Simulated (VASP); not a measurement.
# Mesh, vacuum, cutoff and functional for V(110)

Aim: find which settings matter for a slab model of V(110), and what they cost.

Calculated with VASP 6.6.1; PBE, spin-polarised from a ferromagnetic start; plane waves and PAW (V), in the first sound run; inputs show where later runs differ.

### Step 1. The starting structure

The cell holds 7 atoms: 7 V. Its edges and angles: a = 2.615 Å, b = 2.615 Å, c = 30.813 Å, α = 90.0°, β = 90.0°, γ = 70.5°. Vacuum lies along c.

### Step 2. The base run

The base run sets the number that all others are held against.

Contents of INCAR:

```
SYSTEM = V
PREC = Normal
ENCUT = 350
EDIFF = 1E-06
NELM = 120
ISMEAR = 1
SIGMA = 0.1
LREAL = .FALSE.
ALGO = Normal
GGA = PE
NBANDS = 28
ISPIN = 2
MAGMOM = 2 2 2 2 2 2 2
LMAXMIX = 4
LORBIT = 11
LWAVE = .FALSE.
LCHARG = .FALSE.
KPAR = 4
IDIPOL = 3
LDIPOL = .TRUE.
DIPOL = 0.5 0.5 0.5
LVHAR = .TRUE.
LVACPOTAV = .TRUE.
NEDOS = 1500
```

Contents of POSCAR:

```
V
1.0
    2.1354624792     -1.5100000000      0.0000000000
    2.1354624792      1.5100000000      0.0000000000
    0.0000000000      0.0000000000     30.8127748751
V
7
Direct
    0.0000000000      0.0000000000      0.2920866438
    0.5000000000      0.5000000000      0.3613910959
    0.0000000000      0.0000000000      0.4306955479
    0.5000000000      0.5000000000      0.5000000000
    0.0000000000      0.0000000000      0.5693044521
    0.5000000000      0.5000000000      0.6386089041
    0.0000000000      0.0000000000      0.7079133562
```

Contents of KPOINTS:

```
Automatic mesh
0
Gamma
10 10 1
0 0 0
```

PAW data sets: V (PBE family, release 64).

Run with:

```sh
mpirun -np 4 vasp_std
```

The log of the run:

```text
[banner, memory and clock lines left out]
running    4 mpi-ranks, on    1 nodes
 distrk:  each k-point on    1 cores,    4 groups
 distr:  one band on    1 cores,    1 groups

 POSCAR found type information on POSCAR V
 POSCAR found :  1 types and       7 ions
 LDA part: xc-table for (Slater+PW92), standard interpolation
 POSCAR, INCAR and KPOINTS ok, starting setup
 FFT: planning ... GRIDC
 FFT: planning ... GRID_SOFT
 FFT: planning ... GRID
 WAVECAR not read
 entering main loop
       N       E                     dE             d eps       ncg     rms          rms(c)
DAV:   1     0.220979210237E+03    0.22098E+03   -0.95880E+03  3480   0.900E+02
DAV:   2    -0.360159398406E+02   -0.25700E+03   -0.24182E+03  3496   0.248E+02
DAV:   3    -0.669867572684E+02   -0.30971E+02   -0.28250E+02  5404   0.104E+02
DAV:   4    -0.692554233013E+02   -0.22687E+01   -0.21981E+01  5464   0.378E+01
DAV:   5    -0.693382396825E+02   -0.82816E-01   -0.82149E-01  5768   0.560E+00    0.321E+01
DAV:   6    -0.186914747488E+03   -0.11758E+03   -0.98055E+02  6896   0.189E+02    0.120E+02
DAV:   7    -0.812551925849E+02    0.10566E+03   -0.21749E+02  5312   0.110E+02    0.504E+01
DAV:   8    -0.853877415213E+02   -0.41325E+01   -0.99539E+02  6764   0.172E+02    0.533E+01
DAV:   9    -0.755036708925E+02    0.98841E+01   -0.15849E+02  4548   0.144E+02    0.349E+01
DAV:  10    -0.644825485434E+02    0.11021E+02   -0.12621E+02  6232   0.132E+02    0.294E+01
DAV:  11    -0.557400496601E+02    0.87425E+01   -0.63225E+01  6700   0.687E+01    0.143E+01
DAV:  12    -0.556596236146E+02    0.80426E-01   -0.60057E+00  5900   0.227E+01    0.130E+01
DAV:  13    -0.557955151560E+02   -0.13589E+00   -0.11955E+00  5940   0.131E+01    0.128E+01
DAV:  14    -0.555948518006E+02    0.20066E+00   -0.10754E+00  5944   0.116E+01    0.107E+01
DAV:  15    -0.564040832735E+02   -0.80923E+00   -0.69449E+00  5612   0.249E+01    0.739E+00
DAV:  16    -0.599293279227E+02   -0.35252E+01   -0.92990E+00  6176   0.253E+01    0.146E+01
DAV:  17    -0.592191030388E+02    0.71022E+00   -0.11401E+00  5652   0.103E+01    0.118E+01
DAV:  18    -0.588149177043E+02    0.40419E+00   -0.13709E+00  5476   0.837E+00    0.973E+00
DAV:  19    -0.569170312878E+02    0.18979E+01   -0.19949E+00  5028   0.978E+00    0.623E+00
DAV:  20    -0.568701643894E+02    0.46867E-01   -0.18778E-01  5192   0.345E+00    0.624E+00
DAV:  21    -0.562230289491E+02    0.64714E+00   -0.41399E-01  4872   0.452E+00    0.578E+00
DAV:  22    -0.557009396587E+02    0.52209E+00   -0.20011E-01  4584   0.272E+00    0.540E+00
DAV:  23    -0.558777942157E+02   -0.17685E+00   -0.10483E-01  5096   0.225E+00    0.533E+00
DAV:  24    -0.561707810310E+02   -0.29299E+00   -0.67937E-02  5304   0.241E+00    0.442E+00
DAV:  25    -0.569744806236E+02   -0.80370E+00   -0.15339E-01  5052   0.213E+00    0.393E+00
DAV:  26    -0.577776317166E+02   -0.80315E+00   -0.47210E-01  5756   0.459E+00    0.265E+00
DAV:  27    -0.581925471168E+02   -0.41492E+00   -0.23090E-01  5204   0.274E+00    0.223E+00
DAV:  28    -0.586122616460E+02   -0.41971E+00   -0.23129E-01  5568   0.226E+00    0.203E+00
DAV:  29    -0.589874189012E+02   -0.37516E+00   -0.20131E-01  5332   0.273E+00    0.151E+00
DAV:  30    -0.592995005785E+02   -0.31208E+00   -0.18847E-01  5468   0.264E+00    0.116E+00
[...]
DAV:  77    -0.604565269696E+02   -0.60249E-04   -0.92241E-05  5056   0.566E-02    0.109E-01
DAV:  78    -0.604568185171E+02   -0.29155E-03   -0.84877E-05  5264   0.828E-02    0.765E-02
DAV:  79    -0.604568115526E+02    0.69645E-05   -0.12590E-04  6084   0.815E-02    0.529E-02
DAV:  80    -0.604567602472E+02    0.51305E-04   -0.10308E-04  5788   0.729E-02    0.313E-02
DAV:  81    -0.604566096652E+02    0.15058E-03   -0.43530E-05  5428   0.410E-02    0.264E-02
DAV:  82    -0.604565730887E+02    0.36576E-04   -0.25811E-05  5356   0.442E-02    0.210E-02
DAV:  83    -0.604565618133E+02    0.11275E-04   -0.13784E-05  5408   0.245E-02    0.124E-02
DAV:  84    -0.604567214459E+02   -0.15963E-03   -0.39835E-05  5776   0.353E-02    0.802E-03
DAV:  85    -0.604567896792E+02   -0.68233E-04   -0.23507E-05  5724   0.281E-02    0.423E-03
DAV:  86    -0.604568165930E+02   -0.26914E-04   -0.35370E-06  3884   0.172E-02    0.602E-03
DAV:  87    -0.604568270488E+02   -0.10456E-04   -0.63188E-07  2512   0.597E-03    0.292E-03
DAV:  88    -0.604568276410E+02   -0.59220E-06   -0.38311E-07  2408   0.318E-03
|                                                                             |
|           W    W    AA    RRRRR   N    N  II  N    N   GGGG   !!!           |
|           W    W   A  A   R    R  NN   N  II  NN   N  G    G  !!!           |
|           W    W  A    A  R    R  N N  N  II  N N  N  G       !!!           |
|           W WW W  AAAAAA  RRRRR   N  N N  II  N  N N  G  GGG   !            |
|           WW  WW  A    A  R   R   N   NN  II  N   NN  G    G                |
|           W    W  A    A  R    R  N    N  II  N    N   GGGG   !!!           |
|                                                                             |
|     Did not find any points to average over, which means that no vacuum     |
|     field-free region was found. Please increase the size of  your cell     |
|     in the dimension of the dipole correction to obtain accurate            |
|     workfunction values.                                                    |
|                                                                             |

   1 F= -.60456828E+02 E0= -.60456822E+02  d E =-.175411E-04  mag=    -0.0014
```

Elapsed: 94 s, on 4 MPI ranks of AMD EPYC 9R45, shared host; peak memory 0.98 GiB; 6.2 min of CPU time.

Lines that name or quote the potential files are left out of all logs, and their timing lines are given in words.

OUTCAR, selected parts (step 2):

```text
ion  position               nearest neighbor table
   1  0.000  0.000  0.292-   2 2.62   2 2.62   2 3.02   2 3.02
   2  0.500  0.500  0.361-   3 2.62   3 2.62   1 2.62   1 2.62   3 3.02   3 3.02   1 3.02   1 3.02

  LATTYP: Found a base centered orthorhombic cell.
 ALAT       =     3.0200000000
 B/A-ratio  =     1.4142135624
 C/A-ratio  =    10.2029055878

 Subroutine GETGRP returns: Found  8 space group operations
 (whereof  8 operations were pure point group operations)

The static configuration has the point symmetry D_2h.

 Found     31 irreducible k-points:

   k-points           NKPTS =     31   k-points in BZ     NKDIM =     31   number of bands    NBANDS=     28

   dimension x,y,z NGX =    12 NGY =   12 NGZ =  144
   dimension x,y,z NGXF=    24 NGYF=   24 NGZF=  288

   ENCUT  =  350.0 eV  25.72 Ry    5.07 a.u.   3.99  3.99 47.00*2*pi/ulx,y,z

   NELECT =      35.0000    total number of electrons

 k-points in reciprocal lattice and weights: Automatic mesh
   0.00000000  0.00000000  0.00000000       0.010
   0.10000000  0.00000000  0.00000000       0.040
   0.20000000  0.00000000  0.00000000       0.040
   0.30000000  0.00000000  0.00000000       0.040
   0.40000000 -0.00000000  0.00000000       0.040
   0.50000000  0.00000000  0.00000000       0.020
   0.10000000  0.10000000  0.00000000       0.020
   0.20000000  0.10000000  0.00000000       0.040
   0.30000000  0.10000000  0.00000000       0.040
[...]
-0.40000000  0.40000000  0.00000000       0.020
   0.50000000  0.50000000  0.00000000       0.010

 dipolmoment           0.000000      0.000000      0.000000 electrons x Angstroem

 average (electrostatic) potential at core
       1 -45.0754       2 -44.9492       3 -44.8892       4 -44.8645       5 -44.8892
       6 -44.9492       7 -45.0754

 E-fermi :   0.5415

 spin component 1
 k-point     1 :       0.0000    0.0000    0.0000
  band No.  band energies     occupation
    ...
     10      -0.2024      1.00000
     11       0.0695      1.00000
     12       0.2432      1.00010
     13       0.2586      1.00024
     14       0.3564      1.01255
     15       0.6162      0.02488
     16       0.6226      0.00729
     17       0.7281     -0.01203
     18       0.8072     -0.00056
     19       0.8254     -0.00022
    ...

 k-point     2 :       0.1000    0.0000    0.0000
  band No.  band energies     occupation
    ...
     12       0.1603      1.00000
     13       0.2052      1.00001
     14       0.3613      1.01435
     15       0.4691      0.96788
     16       0.4847      0.90529
     17       0.5780      0.21267
     18       0.7026     -0.02258
     19       0.7415     -0.00800
     20       0.9263     -0.00000
     21       0.9960     -0.00000
    ...

 k-point     3 :       0.2000    0.0000    0.0000
  band No.  band energies     occupation
    ...
     16       0.3079      1.00233
     17       0.3112      1.00267
     18       0.3919      1.02782
     19       0.4437      1.02270
     20       0.4979      0.83292
     21       0.5939      0.11677
     22       1.4732     -0.00000
     23       1.4786     -0.00000
     24       1.9550     -0.00000
     25       2.2935     -0.00000
    ...

 k-point     4 :       0.3000    0.0000    0.0000
  band No.  band energies     occupation
    ...
     17       0.1874      1.00000
     18       0.3119      1.00274
     19       0.3685      1.01726
     20       0.4458      1.02000
     21       0.4895      0.88076
     22       2.1802     -0.00000
     23       2.1806     -0.00000
     24       2.3476     -0.00000
     25       2.4292     -0.00000
     26       2.5572      0.00000
    ...

 k-point     5 :       0.4000   -0.0000    0.0000
  band No.  band energies     occupation
    ...
     13      -0.3586      1.00000
     14      -0.3115      1.00000
     15       0.0603      1.00000
     16       0.1972      1.00001
     17       0.4203      1.03543
     18       0.7260     -0.01275
     19       1.0568     -0.00000
     20       1.2622     -0.00000
     21       1.4854     -0.00000
     22       2.4181     -0.00000
    ...

 k-point     6 :       0.5000    0.0000    0.0000
  band No.  band energies     occupation
    ...
     12      -0.5105      1.00000
     13      -0.5024      1.00000
     14      -0.4704      1.00000
     15       0.1763      1.00000
     16       0.3270      1.00488
     17       0.6483     -0.03081
     18       1.0142     -0.00000
     19       1.4545     -0.00000
     20       1.8263     -0.00000
     21       2.2482     -0.00000
    ...

  Total       -7.7805342     -6.3924415     -5.4964020      0.0000000      0.0000000      0.0000000
  in kB      -62.7321686    -51.5403834    -44.3158791      0.0000000      0.0000000      0.0000000
  external PRESSURE =     -52.8628104 kB  Pullay stress =       0.0000000 kB

  energy-cutoff  :      350.00
  volume of cell :      198.71
      direct lattice vectors                 reciprocal lattice vectors
     2.135462479 -1.510000000  0.000000000     0.234141318 -0.331125828  0.000000000
     2.135462479  1.510000000  0.000000000     0.234141318  0.331125828  0.000000000
     0.000000000  0.000000000 30.812774875     0.000000000  0.000000000  0.032454072

 POSITION                                       TOTAL-FORCE (eV/Angst)
 -----------------------------------------------------------------------------------
      0.00000      0.00000      9.00000        -0.000000      0.000000      0.705339
      2.13546      0.00000     11.13546         0.000000      0.000000     -0.372908
      0.00000      0.00000     13.27092         0.000000      0.000000     -0.090982
      2.13546      0.00000     15.40639         0.000000      0.000000      0.000000
      0.00000      0.00000     17.54185         0.000000      0.000000      0.090982
      2.13546      0.00000     19.67731         0.000000      0.000000      0.372908
      0.00000      0.00000     21.81277         0.000000      0.000000     -0.705339
 -----------------------------------------------------------------------------------
    total drift:                                0.000000     -0.000000      0.000000

  FREE ENERGIE OF THE ION-ELECTRON SYSTEM (eV)
  ---------------------------------------------------
  free  energy   TOTEN  =       -60.4568276410 eV

  energy  without entropy=      -60.4568100999  energy(sigma->0) =      -60.45682179

 vacuum level on the upper side and lower side of the slab         5.349         5.349

 total charge
# of ion       s       p       d       tot
------------------------------------------
    1        0.540   0.440   3.456   4.437
    2        0.562   0.647   3.484   4.693
    3        0.565   0.644   3.494   4.703
    4        0.566   0.637   3.504   4.707
    5        0.565   0.644   3.494   4.703
    6        0.562   0.647   3.484   4.693
    7        0.540   0.440   3.456   4.437
--------------------------------------------------
tot          3.899   4.101  24.373  32.373

 magnetization (x)
# of ion       s       p       d       tot
------------------------------------------
    1       -0.000  -0.000  -0.000  -0.001
    2        0.000   0.000   0.000   0.000
    3       -0.000  -0.000  -0.000  -0.000
    4        0.000  -0.000   0.000   0.000
    5       -0.000  -0.000  -0.000  -0.000
    6        0.000   0.000   0.000   0.000
    7       -0.000  -0.000  -0.000  -0.001
--------------------------------------------------
tot         -0.000  -0.000  -0.001  -0.001

[... 6 further parts left out ...]
```

The moments of the start collapse, so the state is non-magnetic; other starts or orders were not tried. LASPH is off, so gradient terms of the non-spherical density inside the spheres are left out; for open d or f shells this can shift gaps and moments. The data set V keeps the semicore shell frozen, which is cheaper and a little less accurate.

Numbers from this step:

- electronic cycles: 88
- electrons: 35
- free energy (TOTEN): -60.4568 eV
- Fermi energy: 0.5415 eV
- moment of the cell, from the last line of the log: 0 μB
- labelled metallic, from the levels on this mesh: yes
- dipole moment: 0, 0, 0 e·Å
- vacuum levels: 5.349, 5.349 eV
- work functions of the upper and lower face: 4.808, 4.808 eV
- highest filled level below the vacuum: 4.808 eV

Spin moment in the PAW sphere by atom:

| atom | spin moment in the PAW sphere (μB) |
| --- | --- |
| V1 | -0.0010 |
| V2 | 0.0000 |
| V3 | 0.0000 |
| V4 | 0.0000 |
| V5 | 0.0000 |
| V6 | 0.0000 |
| V7 | -0.0010 |

The planar average of the electrostatic potential oscillates, so the rows of the table below give means over windows of 2.14 Å about each position, cut where the curve ends. Its maxima inside the range that stand out by 2 % of the span (Å: eV): 10.1: -0.927, 12.2: -0.940, 14.3: -0.981, 16.5: -0.981, 18.6: -0.940, 20.8: -0.927. Its minima: 9.0: -10.8, 11.1: -10.7, 13.3: -10.7, 15.4: -10.7, 17.5: -10.7, 19.7: -10.7, 21.8: -10.8.

Zero at the Fermi level. Planar average of the electrostatic potential against height; means over each step:

height (Å), planar average of the electrostatic potential (eV) and a bar from the least value:
```
     1.07        4.8 ##############################
     3.21        4.8 ##############################
     5.35        4.8 ##############################
     7.49        1.5 #####################
     9.63       -6.0 
    11.77       -5.9 
    13.91       -5.9 
    16.05       -5.9 
    18.19       -5.9 
    20.33       -5.9 
    22.47       -4.1 #####
    24.61        4.6 #############################
    26.75        4.8 ##############################
    28.89        4.8 ##############################
```

Density of states in the PAW spheres, an atom over height of the layer and energy from the Fermi level.

Ten even steps from '0' (0.00 states/eV) to '9' (2.27 states/eV), each cell a mean:
```
5334335
8677768
9788879
9988899
6887886
2333332
4544454
4655564
2443442
1222221
0111110
0000000
0000000
0000000
0000000
0000000
0000000
0000000
0000000
0000000
0000000
0000000
```
Columns: height of the layer (Å) from 9 to 21.8; rows upwards: energy from the Fermi level (eV) from -7.9 to 0.5.

Force by atom:

| atom | x (eV/Å) | y (eV/Å) | z (eV/Å) | size |
| --- | --- | --- | --- | --- |
| V1 | 0.000 | 0.000 | 0.705 | 0.705 |
| V2 | 0.000 | 0.000 | -0.373 | 0.373 |
| V3 | 0.000 | 0.000 | -0.091 | 0.091 |
| V4 | 0.000 | 0.000 | 0.000 | 0.000 |
| V5 | 0.000 | 0.000 | 0.091 | 0.091 |
| V6 | 0.000 | 0.000 | 0.373 | 0.373 |
| V7 | 0.000 | 0.000 | -0.705 | 0.705 |

The highest filled level lies 4.81 eV below the vacuum at the upper face.

Only the dipole across the slab is computed (IDIPOL = 3); zeros along the plane are no results.

The map of layer states is cut here 0.5 eV above the Fermi level, so it leaves out the states above that.

(Part 1 of 6 ends here.)

[Lines on the potential files, build, host, timing and source positions are cut from VASP's logs without a mark.]

[Logs are printed without paths, hosts, clocks, repeated set-up lines and the standing remarks that a program may print on its own settings, such as how far it seeks lower states.]

[Hosts, paths, dates, database ids (printed as entryN), source tags and the programs' standing remarks are cut or masked in the printed files.]

[In band tables of VASP the shares of atoms and orbitals are scaled to a sum of 1 inside the atoms' spheres.]

[Runs that stopped without an error message from VASP are left out.]
